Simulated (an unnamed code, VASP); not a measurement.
# WO2: VASP beside the unnamed code

Wanted: the spread between two codes on one cell, functional and k mesh. The cell is taken from a series of runs on this material, whose earlier steps may have relaxed, scaled, displaced or heated it; both programs get it as it stands.

Calculated with the unnamed code; plane waves, with VASP 6.6.1 beside it; LDA.

## (1) Starting point

The cell holds 3 atoms: 1 W and 2 O. Cell: a = 2.969 Å, b = 2.884 Å, c = 28.308 Å, α = 90.0°, β = 90.0°, γ = 121.0°. Vacuum lies along c.

Coordinates:

```
W O
1.0
     2.96874    0.00000    0.00000
    -1.48437    2.47212    0.00000
     0.00000    0.00000   28.30800
W O
1 2
Direct
  0.00000 0.00000 0.35326
  0.34210 0.68419 0.39391
  0.65790 0.31581 0.31260
```

## (2) VASP: zone-centre phonons, LDA, pair 1

Second derivatives magnify differences that forces hide, and they need a tight electronic threshold.

Lines of VASP's logs that name or quote its potential files are left out.

The input, INCAR:

```
SYSTEM = WO2
PREC = Accurate
ENCUT = 600
EDIFF = 1E-08
NELM = 120
ISMEAR = 1
SIGMA = 0.2
LREAL = .FALSE.
ALGO = Normal
GGA = PW92
NBANDS = 15
LASPH = .TRUE.
LORBIT = 11
LWAVE = .FALSE.
LCHARG = .FALSE.
ISIF = 2
IBRION = 8
GGA_COMPAT = .FALSE.
NELMDL = -8
KPAR = 2
```

The input, POSCAR:

```
WO2
1.0
    2.9687397191      0.0000000000      0.0000000000
   -1.4843698596      2.4721192442      0.0000000000
    0.0000000000      0.0000000000     28.3080000000
W O
1 2
Direct
    0.0000000000      0.0000000000      0.3532570298
    0.3420967173      0.6841934346      0.3939138789
    0.6579032827      0.3158065654      0.3126001807
```

The input, KPOINTS:

```
Automatic mesh
0
Gamma
18 18 1
0 0 0
```

Potentials, in the order of the species: W and O (LDA family, release 64).

Run with:

```console
$ mpirun -np 2 vasp_std
```

Numbers of over 12 decimals in the logs are rounded to 6 here.

Log:

```text
[banner, memory and clock lines left out]
running    2 mpi-ranks, on    1 nodes
 distrk:  each k-point on    1 cores,    2 groups
 distr:  one band on    1 cores,    1 groups

 POSCAR found type information on POSCAR W O
 POSCAR found :  2 types and       3 ions
|                                                                             |
|               ----> ADVICE to this user running VASP <----                  |
|                                                                             |
|     You enforced a specific xc type in the INCAR file but a different       |
|     [... a line on the potential file left out ...]
|     I HOPE YOU KNOW WHAT YOU ARE DOING!                                     |
|                                                                             |

 LDA part: xc-table for (Slater(with rela. corr.)+PW92), standard interpolation
 POSCAR, INCAR and KPOINTS ok, starting setup
 FFT: planning ... GRIDC
 FFT: planning ... GRID_SOFT
 FFT: planning ... GRID
 WAVECAR not read
 entering main loop
       N       E                     dE             d eps       ncg     rms          rms(c)
DAV:   1     0.173879626221E+03    0.17388E+03   -0.69682E+03  2754   0.980E+02
DAV:   2    -0.113910553634E+02   -0.18527E+03   -0.17099E+03  4864   0.212E+02
DAV:   3    -0.347270229737E+02   -0.23336E+02   -0.23022E+02  3857   0.976E+01
DAV:   4    -0.351327775795E+02   -0.40575E+00   -0.40412E+00  3675   0.151E+01
DAV:   5    -0.351386202450E+02   -0.58427E-02   -0.58329E-02  3682   0.159E+00
DAV:   6    -0.351387295622E+02   -0.10932E-03   -0.10930E-03  3682   0.218E-01
DAV:   7    -0.351387327007E+02   -0.31386E-05   -0.31382E-05  3851   0.306E-02
DAV:   8    -0.351387328094E+02   -0.10863E-06   -0.10865E-06  3712   0.517E-03    0.377E+01
DAV:   9    -0.308911733709E+02    0.42476E+01   -0.18110E+01  3367   0.375E+01    0.125E+01
DAV:  10    -0.306239868319E+02    0.26719E+00   -0.37239E+00  3206   0.187E+01    0.126E+01
DAV:  11    -0.303942928161E+02    0.22969E+00   -0.62773E-01  3719   0.813E+00    0.416E+00
DAV:  12    -0.303772919642E+02    0.17001E-01   -0.61132E-02  3430   0.256E+00    0.826E-01
DAV:  13    -0.303772498706E+02    0.42094E-04   -0.22258E-03  3913   0.375E-01    0.380E-01
DAV:  14    -0.303771063876E+02    0.14348E-03   -0.10341E-03  3822   0.259E-01    0.179E-01
[...]
DAV:  22    -0.303772014203E+02   -0.75648E-06   -0.88358E-09  3211   0.447E-04    0.448E-04
DAV:  23    -0.303772024360E+02   -0.10158E-05   -0.29385E-08  3067   0.586E-04    0.803E-04
DAV:  24    -0.303772027746E+02   -0.33854E-06   -0.75194E-09  3155   0.320E-04    0.628E-05
DAV:  25    -0.303772028920E+02   -0.11748E-06   -0.13195E-09  3010   0.144E-04    0.182E-05
DAV:  26    -0.303772029453E+02   -0.53206E-07   -0.48856E-10  2926   0.930E-05    0.856E-06
DAV:  27    -0.303772029890E+02   -0.43720E-07   -0.50385E-10  2506   0.946E-05    0.534E-05
DAV:  28    -0.303772030020E+02   -0.13054E-07   -0.64722E-11  2688   0.530E-05    0.173E-05
DAV:  29    -0.303772030056E+02   -0.35473E-08    0.29770E-11  2919   0.290E-05
   1 F= -.30377203E+02 E0= -.30377008E+02  d E =-.584212E-03
 Linear response reoptimize wavefunctions to high precision
DAV:   1    -0.303772030067E+02   -0.10916E-08    0.48200E-11  3164   0.135E-05
DAV:   2    -0.303772030067E+02    0.10914E-10    0.44870E-11  2800   0.435E-06
 Linear response DOF=           6
 Linear response progress:
  Degree of freedom:   1/  6
       N       E                     dE             d eps       ncg     rms          rms(c)
RMM:   1    -0.109197656969E+00   -0.10920E+00   -0.84473E-02  6148   0.207E+00
RMM:   2    -0.104456766314E+00    0.47409E-02   -0.48330E-03  4283   0.495E-01    0.174E-01
RMM:   3    -0.104109171599E+00    0.34759E-03   -0.25595E-04  4304   0.911E-02    0.100E-01
RMM:   4    -0.104140361195E+00   -0.31190E-04   -0.29315E-04  4336   0.107E-01    0.101E-02
RMM:   5    -0.104197063285E+00   -0.56702E-04   -0.34892E-06  4652   0.118E-02    0.205E-03
RMM:   6    -0.104201516900E+00   -0.44536E-05   -0.31281E-07  4613   0.281E-03    0.308E-04
RMM:   7    -0.104201483419E+00    0.33481E-07   -0.22124E-08  4837   0.494E-04    0.927E-05
RMM:   8    -0.104201579712E+00   -0.96293E-07   -0.34793E-09  4753   0.143E-04    0.248E-05
RMM:   9    -0.104201631507E+00   -0.51795E-07   -0.10260E-08  4997   0.372E-05    0.120E-05
RMM:  10    -0.104201683948E+00   -0.52441E-07   -0.72177E-08  4845   0.205E-05    0.175E-06
RMM:  11    -0.104201683374E+00    0.57406E-09    0.58395E-09  4645   0.690E-06    0.637E-07
 first order change of Fermi-energy   0.97469E-03
 force on displaced ion       1 direction 1 : -11.651   0.000   0.000
 Linear response progress:
  Degree of freedom:   2/  6
       N       E                     dE             d eps       ncg     rms          rms(c)
RMM:   1    -0.111262696666E+00   -0.11126E+00   -0.94024E-02  6082   0.205E+00
RMM:   2    -0.105498989158E+00    0.57637E-02   -0.50282E-03  4269   0.491E-01    0.170E-01
RMM:   3    -0.104948806233E+00    0.55018E-03   -0.28361E-04  4289   0.101E-01    0.976E-02
RMM:   4    -0.104827739522E+00    0.12107E-03   -0.40870E-04  4428   0.122E-01    0.156E-02
RMM:   5    -0.104843827931E+00   -0.16088E-04   -0.79185E-06  4723   0.180E-02    0.832E-03
RMM:   6    -0.104887273477E+00   -0.43446E-04   -0.10929E-06  4547   0.715E-03    0.134E-03
[...]
RMM:   4    -0.155150541653E+00    0.65839E-03   -0.18040E-03  4695   0.281E-01    0.590E-02
RMM:   5    -0.155100909482E+00    0.49632E-04   -0.13081E-04  4722   0.542E-02    0.215E-02
RMM:   6    -0.155187664912E+00   -0.86755E-04   -0.15502E-05  4782   0.280E-02    0.423E-03
RMM:   7    -0.155181238144E+00    0.64268E-05   -0.18544E-06  4528   0.700E-03    0.277E-03
RMM:   8    -0.155176791013E+00    0.44471E-05   -0.13396E-05  5008   0.164E-02    0.162E-03
RMM:   9    -0.155179881366E+00   -0.30904E-05   -0.16009E-06  4838   0.458E-03    0.699E-04
RMM:  10    -0.155181828069E+00   -0.19467E-05   -0.72086E-07  5074   0.281E-03    0.431E-04
RMM:  11    -0.155182536935E+00   -0.70887E-06   -0.32824E-07  5129   0.177E-03    0.270E-04
RMM:  12    -0.155182841577E+00   -0.30464E-06   -0.60051E-07  5246   0.170E-03    0.128E-04
RMM:  13    -0.155182880649E+00   -0.39072E-07    0.21513E-07  5180   0.672E-04    0.717E-05
RMM:  14    -0.155182795120E+00    0.85529E-07    0.27024E-08  5157   0.375E-04    0.416E-05
RMM:  15    -0.155182786657E+00    0.84628E-08   -0.31456E-07  5157   0.262E-04    0.167E-05
RMM:  16    -0.155182881443E+00   -0.94786E-07   -0.81209E-08  5027   0.163E-04    0.113E-05
RMM:  17    -0.155182847367E+00    0.34076E-07   -0.76020E-08  5037   0.987E-05    0.347E-06
RMM:  18    -0.155182853719E+00   -0.63518E-08   -0.26202E-09  4914   0.481E-05    0.117E-06
 first order change of Fermi-energy   0.19652E-02
 force on displaced ion       1 direction 3 :   0.000  -0.810 -32.351
 Linear response progress:
  Degree of freedom:   4/  6
       N       E                     dE             d eps       ncg     rms          rms(c)
RMM:   1    -0.351445198806E+00   -0.35145E+00    0.31387E-01 10241   0.435E+00
RMM:   2    -0.346634303833E+00    0.48109E-02   -0.71999E-03  7569   0.683E-01    0.279E-01
RMM:   3    -0.347726270237E+00   -0.10920E-02   -0.48163E-04  7205   0.148E-01    0.159E-01
RMM:   4    -0.349339620823E+00   -0.16134E-02   -0.33982E-04  6877   0.132E-01    0.169E-02
RMM:   5    -0.349210722323E+00    0.12890E-03   -0.15287E-05  8281   0.272E-02    0.402E-03
RMM:   6    -0.349158856677E+00    0.51866E-04   -0.94530E-07  7835   0.656E-03    0.151E-03
RMM:   7    -0.349153432365E+00    0.54243E-05   -0.12952E-07  8782   0.188E-03    0.935E-04
RMM:   8    -0.349152852021E+00    0.58034E-06   -0.10793E-07  8796   0.631E-04    0.235E-04
RMM:   9    -0.349152754732E+00    0.97289E-07   -0.28565E-07  8793   0.148E-04    0.345E-05
RMM:  10    -0.349152824145E+00   -0.69413E-07    0.18706E-10  8641   0.480E-05    0.143E-05
RMM:  11    -0.349152800404E+00    0.23741E-07   -0.18238E-08  9218   0.235E-05    0.402E-06
RMM:  12    -0.349152800475E+00   -0.71028E-10   -0.72175E-09  8543   0.143E-05    0.205E-06
 first order change of Fermi-energy  -0.22804E-03
 force on displaced ion       2 direction 1 :  -7.939  -0.160   0.061
 Linear response progress:
  Degree of freedom:   5/  6
       N       E                     dE             d eps       ncg     rms          rms(c)
RMM:   1    -0.350064268850E+00   -0.35006E+00    0.30310E-01  5712   0.433E+00
RMM:   2    -0.344994014797E+00    0.50703E-02   -0.73864E-03  4167   0.673E-01    0.263E-01
RMM:   3    -0.346142804268E+00   -0.11488E-02   -0.49115E-04  4029   0.146E-01    0.149E-01
RMM:   4    -0.347739116842E+00   -0.15963E-02   -0.30786E-04  3789   0.126E-01    0.175E-02
RMM:   5    -0.347657455429E+00    0.81661E-04   -0.15832E-05  4705   0.269E-02    0.839E-03
RMM:   6    -0.347590924435E+00    0.66531E-04   -0.26763E-06  4464   0.106E-02    0.190E-03
RMM:   7    -0.347575485033E+00    0.15439E-04   -0.11447E-07  4433   0.212E-03    0.102E-03
RMM:   8    -0.347574922091E+00    0.56294E-06   -0.14315E-08  4871   0.698E-04    0.333E-04
RMM:   9    -0.347574818875E+00    0.10322E-06   -0.32641E-09  4905   0.321E-04    0.789E-05
RMM:  10    -0.347574632492E+00    0.18638E-06    0.25332E-09  4742   0.822E-05    0.240E-05
RMM:  11    -0.347574699794E+00   -0.67302E-07    0.17512E-08  4922   0.500E-05    0.877E-06
RMM:  12    -0.347574695123E+00    0.46714E-08    0.54763E-09  4985   0.535E-05    0.746E-06
 first order change of Fermi-energy   0.16351E+00
 force on displaced ion       2 direction 2 :   0.000  -8.192  -0.243
 Linear response progress:
  Degree of freedom:   6/  6
       N       E                     dE             d eps       ncg     rms          rms(c)
RMM:   1    -0.409969832028E+00   -0.40997E+00    0.25399E-01  5495   0.429E+00
RMM:   2    -0.398160958004E+00    0.11809E-01   -0.67972E-03  4141   0.716E-01    0.583E-01
RMM:   3    -0.398452103072E+00   -0.29115E-03   -0.16320E-03  4620   0.272E-01    0.335E-01
RMM:   4    -0.399536509906E+00   -0.10844E-02   -0.78741E-04  4220   0.183E-01    0.117E-01
RMM:   5    -0.399585304529E+00   -0.48795E-04   -0.25690E-04  4662   0.107E-01    0.307E-02
RMM:   6    -0.399209863469E+00    0.37544E-03   -0.66854E-05  4606   0.579E-02    0.626E-03
RMM:   7    -0.399185839615E+00    0.24024E-04   -0.22453E-06  4766   0.917E-03    0.212E-03
RMM:   8    -0.399162557883E+00    0.23282E-04   -0.58088E-07  4543   0.342E-03    0.120E-03
RMM:   9    -0.399119279416E+00    0.43278E-04   -0.17593E-06  4843   0.535E-03    0.704E-04
RMM:  10    -0.399095815410E+00    0.23464E-04   -0.12169E-06  5101   0.401E-03    0.331E-04
RMM:  11    -0.399091359925E+00    0.44555E-05   -0.19111E-07  5020   0.141E-03    0.223E-04
RMM:  12    -0.399087339770E+00    0.40202E-05   -0.94169E-08  5143   0.904E-04    0.914E-05
RMM:  13    -0.399084916350E+00    0.24234E-05   -0.13952E-07  5248   0.688E-04    0.434E-05
RMM:  14    -0.399084074517E+00    0.84183E-06   -0.18718E-07  5123   0.242E-04    0.241E-05
RMM:  15    -0.399083450355E+00    0.62416E-06   -0.97232E-08  5161   0.204E-04    0.125E-05
RMM:  16    -0.399083194957E+00    0.25540E-06   -0.29838E-08  5045   0.133E-04    0.640E-06
RMM:  17    -0.399083118616E+00    0.76341E-07   -0.87949E-09  5046   0.693E-05    0.442E-06
RMM:  18    -0.399083068974E+00    0.49643E-07    0.17883E-08  5061   0.595E-05    0.142E-06
RMM:  19    -0.399083050850E+00    0.18124E-07    0.94866E-09  4849   0.309E-05    0.125E-06
RMM:  20    -0.399083038763E+00    0.12087E-07    0.18491E-09  4591   0.181E-05    0.755E-07
RMM:  21    -0.399083027983E+00    0.10781E-07   -0.12630E-09  4547   0.162E-05    0.245E-07
RMM:  22    -0.399083025922E+00    0.20604E-08   -0.88267E-10  4519   0.100E-05    0.126E-07
 first order change of Fermi-energy  -0.27866E+01
 force on displaced ion       2 direction 3 :   0.000  -0.202 -19.436
 Linear response finished
```

From OUTCAR (step 2):

```text
ion  position               nearest neighbor table
   1  0.000  0.000  0.353-   3 2.03   2 2.03   3 2.03   2 2.03   3 2.05   2 2.05
   2  0.342  0.684  0.394-   1 2.03   1 2.03   1 2.05
   3  0.658  0.316  0.313-   1 2.03   1 2.03   1 2.05

  LATTYP: Found a base centered orthorhombic cell.
 ALAT       =     2.9687397191
 B/A-ratio  =     1.6654334688
 C/A-ratio  =     9.5353593371

 Subroutine GETGRP returns: Found  4 space group operations
 (whereof  2 operations were pure point group operations)

The static configuration has the point symmetry C_1h.
 The point group associated with its full space group is C_2h.

 Found     91 irreducible k-points:

   k-points           NKPTS =     91   k-points in BZ     NKDIM =     91   number of bands    NBANDS=     15

   dimension x,y,z NGX =    24 NGY =   24 NGZ =  240
   dimension x,y,z NGXF=    48 NGYF=   48 NGZF=  480

   ENCUT  =  600.0 eV  44.10 Ry    6.64 a.u.   5.93  5.76 56.54*2*pi/ulx,y,z

   NELECT =      18.0000    total number of electrons

 k-points in reciprocal lattice and weights: Automatic mesh
   0.00000000  0.00000000  0.00000000       0.003
   0.05555556  0.00000000  0.00000000       0.012
   0.11111111  0.00000000  0.00000000       0.012
   0.16666667  0.00000000  0.00000000       0.012
   0.22222222  0.00000000  0.00000000       0.012
   0.27777778  0.00000000  0.00000000       0.012
   0.33333333 -0.00000000  0.00000000       0.012
   0.38888889 -0.00000000  0.00000000       0.012
   0.44444444  0.00000000  0.00000000       0.012
[...]
0.11111111  0.44444444  0.00000000       0.006
   0.00000000  0.50000000  0.00000000       0.003

 average (electrostatic) potential at core
       1 -51.9928       2 -82.0417       3 -82.0417

  Total       -2.0609323     -1.2458142      0.1654722      0.0000000     -0.0126367      0.0000000
  in kB      -15.8936479     -9.6075605      1.2761007      0.0000000     -0.0974530      0.0000000
  external PRESSURE =      -8.0750359 kB  Pullay stress =       0.0000000 kB

  energy-cutoff  :      600.00
  volume of cell :      207.75
      direct lattice vectors                 reciprocal lattice vectors
     2.968739719  0.000000000  0.000000000     0.336843272  0.202255616  0.000000000
    -1.484369860  2.472119244  0.000000000     0.000000000  0.404511232  0.000000000
     0.000000000  0.000000000 28.308000000     0.000000000  0.000000000  0.035325703

 POSITION                                       TOTAL-FORCE (eV/Angst)
 -----------------------------------------------------------------------------------
      0.00000      0.00000     10.00000         0.000000     -0.000000     -0.000000
     -0.00000      1.69141     11.15091         0.000000     -0.005508      0.109305
      1.48437      0.78071      8.84909        -0.000000      0.005508     -0.109305
 -----------------------------------------------------------------------------------
    total drift:                               -0.000000     -0.000001      0.000011

 Eigenvectors and eigenvalues of the dynamical matrix
 ----------------------------------------------------

   1 f  =   18.617983 THz   116.980235 2PiTHz  621.029055 cm-1    76.997755 meV
             X         Y         Z           dx          dy          dz
      0.000000  0.000000 10.000000    -0.000000    0.000000   -0.000000
     -0.000000  1.691408 11.150914     0.000000   -0.001827   -0.707104
      1.484370  0.780711  8.849086    -0.000000    0.001827    0.707104

   2 f  =   17.042781 THz   107.082954 2PiTHz  568.485998 cm-1    70.483249 meV
             X         Y         Z           dx          dy          dz
      0.000000  0.000000 10.000000    -0.000000    0.016240    0.384646
     -0.000000  1.691408 11.150914     0.000000   -0.028048   -0.652001
      1.484370  0.780711  8.849086     0.000000   -0.028048   -0.652001

   3 f  =   12.392689 THz    77.865563 2PiTHz  413.375618 cm-1    51.252022 meV
             X         Y         Z           dx          dy          dz
      0.000000  0.000000 10.000000     0.000000    0.000000   -0.000000
     -0.000000  1.691408 11.150914    -0.707107    0.000000   -0.000000
      1.484370  0.780711  8.849086     0.707107   -0.000000    0.000000

   4 f  =   12.205660 THz    76.690425 2PiTHz  407.137002 cm-1    50.478532 meV
             X         Y         Z           dx          dy          dz
      0.000000  0.000000 10.000000     0.000000    0.000000    0.000000
     -0.000000  1.691408 11.150914    -0.000000   -0.707104    0.001827
      1.484370  0.780711  8.849086     0.000000    0.707104   -0.001827

   5 f  =   10.882876 THz    68.379128 2PiTHz  363.013677 cm-1    45.007939 meV
             X         Y         Z           dx          dy          dz
      0.000000  0.000000 10.000000    -0.000000    0.383227   -0.016242
     -0.000000  1.691408 11.150914     0.000000   -0.652418    0.028048
      1.484370  0.780711  8.849086     0.000000   -0.652418    0.028048

   6 f  =   10.219808 THz    64.212945 2PiTHz  340.896088 cm-1    42.265709 meV
             X         Y         Z           dx          dy          dz
      0.000000  0.000000 10.000000    -0.385085   -0.000000    0.000000
     -0.000000  1.691408 11.150914     0.652575    0.000000   -0.000000
      1.484370  0.780711  8.849086     0.652575    0.000000   -0.000000

   7 f/i=    0.000569 THz     0.003575 2PiTHz    0.018977 cm-1     0.002353 meV
             X         Y         Z           dx          dy          dz
      0.000000  0.000000 10.000000     0.922881    0.000000    0.000000
     -0.000000  1.691408 11.150914     0.272296    0.000000    0.000000
      1.484370  0.780711  8.849086     0.272296    0.000000    0.000000

   8 f/i=    0.001429 THz     0.008981 2PiTHz    0.047680 cm-1     0.005912 meV
             X         Y         Z           dx          dy          dz
      0.000000  0.000000 10.000000    -0.000000    0.143963    0.911635
     -0.000000  1.691408 11.150914    -0.000000    0.042493    0.268873
      1.484370  0.780711  8.849086    -0.000000    0.042493    0.268873

   9 f/i=    0.018021 THz     0.113229 2PiTHz    0.601116 cm-1     0.074529 meV
             X         Y         Z           dx          dy          dz
      0.000000  0.000000 10.000000    -0.000000    0.912221   -0.143895
     -0.000000  1.691408 11.150914    -0.000000    0.267876   -0.042608
      1.484370  0.780711  8.849086    -0.000000    0.267876   -0.042608

 ELASTIC MODULI CONTR FROM IONIC RELAXATION (kBar)
 Direction    XX          YY          ZZ          XY          YZ          ZX
 --------------------------------------------------------------------------------
 XX        -421.6232    -84.9200   -351.6207      0.0000    163.2631     -0.0000
 YY         -84.9200   -436.7325   -334.2706      0.0000   -185.5993      0.0000
 ZZ        -351.6207   -334.2706   -458.6391      0.0000     -1.0105      0.0000
 XY           0.0000      0.0000      0.0000   -225.2646      0.0000    225.8090
 YZ         163.2631   -185.5993     -1.0105      0.0000   -176.9739      0.0000
 ZX          -0.0000      0.0000      0.0000    225.8090      0.0000   -226.3548
 --------------------------------------------------------------------------------
```

The data set W keeps the semicore shell frozen, which is cheaper and a little less accurate.

(Continued in part 2 of 2.)

[Lines on the potential files, build, host, timing and source positions are cut from VASP's logs without a mark.]

[Logs are printed without paths, hosts, clocks, repeated set-up lines and the standing remarks that a program may print on its own settings, such as how far it seeks lower states.]

[Hosts, paths, dates, database ids (printed as entryN), source tags and the programs' standing remarks are cut or masked in the printed files.]

[VASP runs that did not converge can be left out without a line of their own.]
